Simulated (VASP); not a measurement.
The cell holds one CdTe (zinc blende) (110) slab, with vacuum along c, ions free to move until forces fall under 0.03 eV/Å, no reconstruction beyond this cell, dipole correction on. Ionisation potential and electron affinity count from the cell's own band edges, surface states included.

Given:

```yaml
crystal:
  lattice:
    - [6.49735, 0.00000, 0.00000]
    - [0.00000, 4.59432, 0.00000]
    - [0.00000, 0.00000, 24.22881]
  atoms:
    - { symbol: Cd, position: [0.94738, 0.00000, 0.61581] }
    - { symbol: Cd, position: [0.52557, 0.50000, 0.55487] }
    - { symbol: Cd, position: [0.02557, 0.00000, 0.44513] }
    - { symbol: Cd, position: [0.44738, 0.50000, 0.38419] }
    - { symbol: Te, position: [0.27419, 0.00000, 0.54267] }
    - { symbol: Te, position: [0.75287, 0.50000, 0.65225] }
    - { symbol: Te, position: [0.25287, 0.00000, 0.34775] }
    - { symbol: Te, position: [0.77419, 0.50000, 0.45733] }
```

Level of theory: PBEsol GGA, VASP's PBE PAW potentials (set 64) (plane waves; VASP). Settings: 400 eV cut-off, 3×5×1 Γ-centred mesh, Gaussian smearing of 0.050 eV, potentials Cd Te.

Unless said otherwise, spin-orbit coupling is left out, though it shifts the bands of the heavy elements here.

```json
{
  "surface_energy": "0.27 J/m²",
  "ionisation_potential": "5.29 eV",
  "electron_affinity": "3.86 eV",
  "band gap (on the k-mesh)": "1.43 eV"
}
```

The slab of CdTe (zinc blende) is only four atomic layers thick. Quantum confinement widens its gap well beyond that of bulk CdTe at the same level, so the gap, ionisation potential and electron affinity belong to this thin film and not to a thick crystal's (110) face. The surface energy is rough too.
